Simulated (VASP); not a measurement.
Given:

```
Co2Si
1.0
    3.71050     0.00000     0.00000
    0.00000     4.87398     0.00000
    0.00000     0.00000     7.03330
Co Si
8 4
Direct
  0.25000   0.53637   0.78239
  0.25000   0.03637   0.71761
  0.75000   0.46363   0.21761
  0.75000   0.96363   0.28239
  0.25000   0.17381   0.06489
  0.25000   0.67381   0.43511
  0.75000   0.82619   0.93511
  0.75000   0.32619   0.56489
  0.25000   0.70298   0.10559
  0.25000   0.20298   0.39441
  0.75000   0.29702   0.89441
  0.75000   0.79702   0.60559
```
The run started spin-polarised and ended ferromagnetic.

The numbers are results of PBE GGA, VASP's PBE PAW potentials (set 64) (plane waves; VASP), not measurements. Settings: 400 eV cut-off, 9×7×5 Γ-centred mesh, tetrahedra with Blöchl corrections, potentials Co Si.

Task: Predict the cell moment, energy per atom (σ→0), band gap (on the k-mesh) with the smallest direct gap where there is one.

Result: 
```yaml
band gap (on the k-mesh): none (metal, semimetal or under 0.01 eV)
cell_moment: 2.15 μB
energy per atom (σ→0): -6.953 eV/atom
```

Task: Give the moment on each site (PAW-sphere projection).

Result: 
| site | moment (μB) |
|---|---|
| Co1 | 0.38 |
| Co2 | 0.38 |
| Co3 | 0.38 |
| Co4 | 0.38 |
| Co5 | 0.21 |
| Co6 | 0.21 |
| Co7 | 0.21 |
| Co8 | 0.21 |
| Si9 | -0.02 |
| Si10 | -0.02 |
| Si11 | -0.02 |
| Si12 | -0.02 |

Only differences to runs with the same potentials and settings are physical.

The compound is Co2Si in the sg62 structure. It was relaxed first.
